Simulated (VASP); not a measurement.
# Si2GeC: structure and properties in VASP

What structure does Si2GeC take at this level, and what are its properties? The steps: rough relaxation of the start cell, relaxing cell and atoms (r2SCAN), density, ELF and potential (r2SCAN), band structure (r2SCAN), total and projected DOS (r2SCAN), bands along the symmetry lines (HSE06), volume scan with r2SCAN, fit for r2SCAN and bands along the symmetry lines (r2SCAN). The cell is invented: it takes the structure of COD entry 1011031, SiC (space group 216 there), with some of its atoms replaced by other elements, volume scaled by an estimate. It may not be a known or stable phase.

Method: r2SCAN; plane waves and PAW (Ge_d, Si, C), in the first sound run; inputs show where later runs differ, in VASP 6.6.1.

### Step 1. Starting point

Before any relaxation, the start is as follows. The structure is tetragonal, space group P-4m2 (No. 115). Conventional cell: a = 3.227 Å, b = 3.227 Å, c = 4.563 Å, α = 90.00°, β = 90.00°, γ = 90.00°. Nearest to Ge lie 4 Si at 1.98 Å. Si has 2 Ge at 1.98 Å and 2 C at 1.98 Å nearest. C has 4 Si at 1.98 Å nearest. It derives from SiC. It takes the structure of COD entry 1011031, SiC (space group 216 there), with some of its atoms replaced by other elements, volume scaled by an estimate. Farther neighbours are not listed.

### Step 2. Rough relaxation of the start cell

The start is only an estimate, so a cheap relaxation brings it near a minimum before any careful run. r2SCAN adds the kinetic-energy density, costs more than a GGA and is run with LASPH.

INCAR

```
SYSTEM = Si2GeC
PREC = Normal
ENCUT = 520
EDIFF = 1E-05
NELM = 60
ISMEAR = 0
SIGMA = 0.05
LREAL = .FALSE.
ALGO = Normal
METAGGA = R2SCAN
LASPH = .TRUE.
NBANDS = 19
LORBIT = 11
LWAVE = .FALSE.
LCHARG = .FALSE.
KPAR = 2
IBRION = 2
NSW = 40
ISIF = 3
EDIFFG = -0.04
```

POSCAR

```
Si2GeC
1.0
    3.2267300000      0.0000000000      0.0000000000
    0.0000000000      3.2267300000      0.0000000000
    0.0000000000      0.0000000000      4.5632850000
Ge Si C
1 2 1
Direct
    0.5000000000      0.5000000000      0.0000000000
    0.0000000000      0.5000000000      0.2500000000
    0.5000000000      0.0000000000      0.7500000000
    0.0000000000      0.0000000000      0.5000000000
```

KPOINTS

```
Automatic mesh
0
Gamma
5 5 4
0 0 0
```

The projector-augmented-wave data sets are Ge_d, Si and C (PBE family, release 64).

Run with:

```
> mpirun -np 2 vasp_std
```

The log of the run:

```text
[banner, memory and clock lines left out]
running    2 mpi-ranks, on    1 nodes
 distrk:  each k-point on    1 cores,    2 groups
 distr:  one band on    1 cores,    1 groups

 POSCAR found type information on POSCAR GeSiC
 POSCAR found :  3 types and       4 ions
|                                                                             |
|               ----> ADVICE to this user running VASP <----                  |
|                                                                             |
|     You enforced a specific xc type in the INCAR file but a different       |
|     [... a line on the potential file left out ...]
|     I HOPE YOU KNOW WHAT YOU ARE DOING!                                     |
|                                                                             |

 LDA part: xc-table for (None), standard interpolation
 POSCAR, INCAR and KPOINTS ok, starting setup
 FFT: planning ... GRIDC
 FFT: planning ... GRID_SOFT
 FFT: planning ... GRID
 WAVECAR not read
 entering main loop
       N       E                     dE             d eps       ncg     rms          rms(c)
DAV:   1     0.157648825564E+03    0.15765E+03   -0.13221E+04   786   0.292E+03
DAV:   2    -0.160538928551E+02   -0.17370E+03   -0.16651E+03   725   0.601E+02
DAV:   3    -0.393503823704E+02   -0.23296E+02   -0.22621E+02   820   0.126E+02
DAV:   4    -0.401120443440E+02   -0.76166E+00   -0.76022E+00   857   0.228E+01
DAV:   5    -0.401234415322E+02   -0.11397E-01   -0.11396E-01   834   0.318E+00    0.119E+01
DAV:   6    -0.357232043112E+02    0.44002E+01   -0.35462E+00   793   0.104E+01    0.738E+00
DAV:   7    -0.357383454002E+02   -0.15141E-01   -0.70084E-01   854   0.718E+00    0.363E+00
DAV:   8    -0.357337864631E+02    0.45589E-02   -0.10233E-01   898   0.241E+00    0.338E-01
DAV:   9    -0.357335204748E+02    0.26599E-03   -0.14916E-02   940   0.135E+00    0.166E-01
DAV:  10    -0.357338265847E+02   -0.30611E-03   -0.16092E-03   912   0.370E-01    0.832E-02
DAV:  11    -0.357338258569E+02    0.72781E-06   -0.16192E-04   911   0.151E-01    0.245E-02
DAV:  12    -0.357338266778E+02   -0.82092E-06   -0.25367E-05   636   0.477E-02
   1 F= -.35733827E+02 E0= -.35733815E+02  d E =-.357338E+02
 curvature:   0.00 expect dE= 0.000E+00 dE for cont linesearch  0.000E+00
 trial: gam= 0.00000 g(F)=  0.102E+02 g(S)=  0.156E+02 ort = 0.000E+00 (trialstep = 0.100E+01)
 search vector abs. value=  0.258E+02
 bond charge predicted
       N       E                     dE             d eps       ncg     rms          rms(c)
DAV:   1    -0.925593662277E+02   -0.56826E+02   -0.24562E+03   982   0.178E+03    0.655E+01
DAV:   2    -0.534182248687E+02    0.39141E+02   -0.22969E+02   894   0.109E+02    0.261E+01
DAV:   3    -0.402341946968E+02    0.13184E+02   -0.39787E+01   769   0.474E+01    0.232E+01
DAV:   4    -0.379447146096E+02    0.22895E+01   -0.36908E+00   900   0.107E+01    0.157E+01
DAV:   5    -0.360391458588E+02    0.19056E+01   -0.30084E+00   743   0.886E+00    0.243E+00
DAV:   6    -0.359864169912E+02    0.52729E-01   -0.44101E-01   907   0.352E+00    0.132E+00
DAV:   7    -0.359846869810E+02    0.17300E-02   -0.54395E-02   766   0.119E+00    0.629E-01
DAV:   8    -0.359872481880E+02   -0.25612E-02   -0.13015E-02   845   0.773E-01    0.249E-01
DAV:   9    -0.359871468410E+02    0.10135E-03   -0.22891E-03   890   0.427E-01    0.196E-01
DAV:  10    -0.359871547556E+02   -0.79146E-05   -0.22684E-04   756   0.810E-02    0.163E-02
DAV:  11    -0.359871495908E+02    0.51648E-05   -0.23539E-05   532   0.530E-02
   2 F= -.35987150E+02 E0= -.35986117E+02  d E =-.253323E+00
[... from here on, the cycles between the ionic steps are left out ...]
   3 F= -.39931557E+02 E0= -.39930216E+02  d E =-.419773E+01
   4 F= -.40016510E+02 E0= -.40015983E+02  d E =-.428268E+01
   5 F= -.40038215E+02 E0= -.40037831E+02  d E =-.430439E+01
   6 F= -.40040516E+02 E0= -.40040148E+02  d E =-.430669E+01
   7 F= -.40040206E+02 E0= -.40039827E+02  d E =-.430638E+01
   8 F= -.40055399E+02 E0= -.40054700E+02  d E =-.151928E-01
   9 F= -.40062656E+02 E0= -.40061704E+02  d E =-.224497E-01
  10 F= -.40053868E+02 E0= -.40053336E+02  d E =-.136619E-01
  11 F= -.40064885E+02 E0= -.40064457E+02  d E =-.246792E-01
  12 F= -.40064987E+02 E0= -.40064634E+02  d E =-.247808E-01
  13 F= -.40065001E+02 E0= -.40064628E+02  d E =-.247954E-01
  14 F= -.40065821E+02 E0= -.40065365E+02  d E =-.819945E-03
  15 F= -.40066349E+02 E0= -.40065979E+02  d E =-.134736E-02
  16 F= -.40066325E+02 E0= -.40065940E+02  d E =-.132380E-02
  17 F= -.40066347E+02 E0= -.40065972E+02  d E =-.134527E-02
  18 F= -.40066344E+02 E0= -.40065967E+02  d E =-.134286E-02
 curvature:  -0.18 expect dE=-0.683E-04 dE for cont linesearch -0.139E-06
 trial: gam= 0.07047 g(F)=  0.190E-03 g(S)=  0.197E-03 ort =-0.581E-04 (trialstep = 0.106E+01)
 search vector abs. value=  0.400E-03
 bond charge predicted
       N       E                     dE             d eps       ncg     rms          rms(c)
DAV:   1    -0.400668241302E+02   -0.47752E-03   -0.98504E-03   884   0.113E+00    0.118E-01
DAV:   2    -0.400666249414E+02    0.19919E-03   -0.60300E-04   918   0.309E-01    0.668E-02
DAV:   3    -0.400665254422E+02    0.99499E-04   -0.16506E-04  1014   0.179E-01    0.131E-02
DAV:   4    -0.400665226863E+02    0.27559E-05   -0.14180E-05   454   0.390E-02
  19 F= -.40066523E+02 E0= -.40066116E+02  d E =-.178446E-03
 trial-energy change:   -0.000178  1 .order   -0.000131   -0.000405    0.000143
 step:   0.8650(harm=  0.7829)  dis= 0.00221  next Energy=   -40.066535 (dE=-0.191E-03)
 reached required accuracy - stopping structural energy minimisation
```

Wall time 1.9 min (2 MPI ranks of AMD EPYC 9R45, shared host); peak memory 0.24 GiB; 3.8 min of CPU time.

The logs omit lines about the potential files and the build; timing stands in the text.

Parts of OUTCAR (step 2):

```text
ion  position               nearest neighbor table
   1  0.500  0.500  0.000-   2 1.98   3 1.98   3 1.98   2 1.98
   2  0.000  0.500  0.250-   1 1.98   4 1.98   4 1.98   1 1.98
   3  0.500  0.000  0.750-   1 1.98   4 1.98   1 1.98   4 1.98
   4  0.000  0.000  0.500-   2 1.98   3 1.98   2 1.98   3 1.98

  LATTYP: Found a simple tetragonal cell.
 ALAT       =     3.2267300000
 C/A-ratio  =     1.4142134607

 Subroutine GETGRP returns: Found  8 space group operations
 (whereof  8 operations were pure point group operations)

The static configuration has the point symmetry D_2d.

 Found     18 irreducible k-points:

   k-points           NKPTS =     18   k-points in BZ     NKDIM =     18   number of bands    NBANDS=     19

   dimension x,y,z NGX =    18 NGY =   18 NGZ =   28
   dimension x,y,z NGXF=    36 NGYF=   36 NGZF=   56

   ENCUT  =  520.0 eV  38.22 Ry    6.18 a.u.   6.00  6.00  8.48*2*pi/ulx,y,z

   NELECT =      26.0000    total number of electrons

 k-points in reciprocal lattice and weights: Automatic mesh
   0.00000000  0.00000000  0.00000000       0.010
   0.20000000  0.00000000  0.00000000       0.040
   0.40000000  0.00000000  0.00000000       0.040
   0.20000000  0.20000000  0.00000000       0.040
   0.40000000  0.20000000  0.00000000       0.080
   0.40000000  0.40000000  0.00000000       0.040
   0.00000000  0.00000000  0.25000000       0.020
   0.20000000  0.00000000  0.25000000       0.080
   0.40000000  0.00000000  0.25000000       0.080
[...]
0.40000000  0.20000000  0.50000000       0.080
   0.40000000  0.40000000  0.50000000       0.040

 average (electrostatic) potential at core
       1 -76.2298       2 -85.5813       3 -85.5813       4 -49.8764

 E-fermi :   7.5666

 k-point     1 :       0.0000    0.0000    0.0000
  band No.  band energies     occupation
    ...
      8      -1.6480      2.00000
      9       2.6408      2.00000
     10       2.6408      2.00000
     11       6.4953      2.00000
     12       6.7758      2.00000
     13       7.8177      0.00000
     14       7.8177      0.00000
     15       8.9914      0.00000
     16      11.2776      0.00000
     17      11.2776      0.00000
    ...

 k-point     2 :       0.2000    0.0000    0.0000
  band No.  band energies     occupation
    ...
      8      -1.3817      2.00000
      9       1.2279      2.00000
     10       2.9031      2.00000
     11       5.1638      2.00000
     12       5.4142      2.00000
     13       7.7316      0.00000
     14       7.8551      0.00000
     15      10.8429      0.00000
     16      11.2093      0.00000
     17      11.6647      0.00000
    ...

 k-point     3 :       0.4000    0.0000    0.0000
  band No.  band energies     occupation
    ...
      9       0.9037      2.00000
     10       2.2705      2.00000
     11       3.2713      2.00000
     12       3.4331      2.00000
     13       7.3633      2.00000
     14       9.1872      0.00000
     15      11.0309      0.00000
     16      12.0264      0.00000
     17      12.8753      0.00000
     18      13.3890      0.00000
    ...

  Total       -0.0783390     -0.0783390     -0.1175770      0.0000000     -0.0000000      0.0000000
  in kB       -2.0887006     -2.0887006     -3.1348782      0.0000000     -0.0000000      0.0000000
  external PRESSURE =      -2.4374265 kB  Pullay stress =       0.0000000 kB

  energy-cutoff  :      520.00
  volume of cell :       60.09
      direct lattice vectors                 reciprocal lattice vectors
     3.442103815  0.000000000  0.000000000     0.290520000  0.000000000  0.000000000
     0.000000000  3.442103815  0.000000000     0.000000000  0.290520000 -0.000000000
     0.000000000  0.000000000  5.071826007     0.000000000 -0.000000000  0.197167647

 POSITION                                       TOTAL-FORCE (eV/Angst)
 -----------------------------------------------------------------------------------
      1.72105      1.72105      0.00000        -0.000000     -0.000000      0.000000
      0.00000      1.72105      1.53529         0.000000     -0.000000     -0.015229
      1.72105      0.00000      3.53653         0.000000      0.000000      0.015229
      0.00000      0.00000      2.53591         0.000000     -0.000000      0.000000
 -----------------------------------------------------------------------------------
    total drift:                                0.000000      0.000000      0.000000

  FREE ENERGIE OF THE ION-ELECTRON SYSTEM (eV)
  ---------------------------------------------------
  free  energy   TOTEN  =       -40.0665226863 eV

  energy  without entropy=      -40.0657095950  energy(sigma->0) =      -40.06611614

 reached required accuracy - stopping structural energy minimisation

 total charge
# of ion       s       p       d       tot
------------------------------------------
    1        1.105   1.571  10.044  12.720
    2        0.716   0.926   0.000   1.642
    3        0.716   0.926   0.000   1.642
    4        0.845   1.528   0.000   2.373
--------------------------------------------------
tot          3.383   4.950  10.044  18.377

[... 3 further parts left out ...]
```

CONTCAR:

```
Si2GeC
   1.00000000000000
     3.4421038146393350    0.0000000000000000    0.0000000000000000
     0.0000000000000000    3.4421038146393350    0.0000000000000000
     0.0000000000000000    0.0000000000000000    5.0718260071280037
  Ge              Si              C
     1     2     1
Direct
     0.5000000000000000    0.5000000000000000    0.0000000000000000
     0.0000000000000000    0.5000000000000000    0.3027097197559128
     0.5000000000000000    0.0000000000000000    0.6972902802440871
     0.0000000000000000    0.0000000000000000    0.5000000000000000
```

The k-mesh is coarse for a metal. This relaxation is a rough one on cheap settings, only to bring the start near its minimum. The PAW data sets were made with PBE, which is usual practice but a small mismatch for other functionals. After so large a change of volume the plane waves of the start cell no longer fit, so the final stress carries a basis-set error. The run keeps the 8 symmetry operations of its start, so it cannot find a distortion of lower symmetry.

Relaxation path:

```csv
step,energy less that of the first step (eV),largest force (eV/Å),pressure (GPa),volume (Å³)
1,0.0000,10.2731,69.99,47.51
2,-0.2533,1.5020,-19.37,92.87
3,-4.1977,0.8012,-6.92,63.71
4,-4.2827,0.4168,-3.87,61.94
5,-4.3044,0.1861,0.70,60.01
6,-4.3067,0.0623,0.22,60.37
7,-4.3064,0.0292,-0.60,60.65
8,-4.3216,0.0716,-0.51,60.59
9,-4.3288,0.1114,-0.69,60.52
10,-4.3200,0.0843,-0.64,60.34
11,-4.3311,0.1227,-0.76,60.48
12,-4.3312,0.1112,-0.63,60.46
13,-4.3312,0.1159,-0.71,60.47
14,-4.3320,0.0160,0.60,59.79
15,-4.3325,0.0489,-0.04,60.06
16,-4.3325,0.0401,0.39,60.00
17,-4.3325,0.0461,0.06,60.04
18,-4.3325,0.0443,0.13,60.03
19,-4.3327,0.0152,-0.24,60.09
```

```csv
"conventional cell, symmetrised",before,after,change
a (Å),3.227,3.442,+6.7 %
b (Å),3.227,3.442,+6.7 %
c (Å),4.563,5.072,+11.1 %
volume (Å³/atom),11.88,15.02,+26.5 %
```

The atoms that moved most (Å, as changes of fractional coordinates times the final cell):

```csv
atom,dx,dy,dz,length
Si2,0.000,0.000,0.267,0.267
Si3,0.000,0.000,-0.267,0.267
```

The relaxed structure:

```xyz
4
Lattice="3.4421 0.0000 0.0000 0.0000 3.4421 0.0000 0.0000 0.0000 5.0718" Properties=species:S:1:pos:R:3 pbc="T T T"
Ge    1.7211    1.7211    0.0000
Si    0.0000    1.7211    1.5353
Si    1.7211    0.0000    3.5365
C     0.0000    0.0000    2.5359
```

Numbers from this step:

- electrons: 26
- bands: 19
- irreducible k-points: 18
- symmetry operations: 8
- free energy (TOTEN): -40.07 eV
- energy at zero smearing: -40.07 eV
- Fermi energy: 7.567 eV
- pressure: -0.2437 GPa
- metallic, judged on the points sampled: yes
- SCF cycles over all ionic steps: 113

It ends with a largest force of 0.015 eV/Å and a pressure of -0.24 GPa.

(Continued in part 2 of 6.)

[Lines on the potential files, build, host, timing and source positions are cut from VASP's logs without a mark.]

[Logs are printed without paths, hosts, clocks, repeated set-up lines and the standing remarks that a program may print on its own settings, such as how far it seeks lower states.]

[Hosts, paths, dates, database ids (printed as entryN), source tags and the programs' standing remarks are cut or masked in the printed files.]

[A measured line is paired with the nearest computed mode of its activity, which favours agreement.]

[In band tables of VASP the shares of atoms and orbitals are scaled to a sum of 1 inside the atoms' spheres.]
